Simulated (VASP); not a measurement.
Here is the system:

```yaml
crystal:
  lattice:
    - [0.00000, 2.73076, 2.73076]
    - [2.73076, 0.00000, 2.73076]
    - [2.73076, 2.73076, 0.00000]
  atoms:
    - { symbol: Li, position: [0.00000, 0.00000, 0.00000] }
    - { symbol: Br, position: [0.50000, 0.50000, 0.50000] }
```

Computed with r2SCAN meta-GGA, VASP's PBE PAW potentials (set 64) (plane waves; VASP). Run with 520 eV cut-off, 9×9×9 Γ-centred mesh, tetrahedra with Blöchl corrections, potentials Li_sv Br.

### Question
Give the energies of bands 3 to 8 at the high-symmetry points, in eV from the valence-band maximum.

### Answer

| band | Γ | X | U | L | W |
|---|---|---|---|---|---|
| 3 | 0.00 | -3.01 | -2.60 | -2.99 | -2.24 |
| 4 | 0.00 | -1.20 | -1.92 | -0.29 | -2.24 |
| 5 | 0.00 | -1.20 | -0.91 | -0.29 | -1.18 |
| 6 | 5.98 | 7.12 | 7.45 | 6.40 | 8.96 |
| 7 | 11.23 | 7.71 | 9.56 | 8.89 | 9.51 |
| 8 | 11.23 | 12.91 | 11.29 | 8.89 | 10.28 |

The gap is indirect, 5.98 eV, from the valence maximum at K-Γ at 0.78 to the conduction minimum at Γ.

The structure was generated: LiBr was put into the rock salt type (Fm-3m), which need not be its known phase. It was relaxed first, which changed the volume by +6 %.
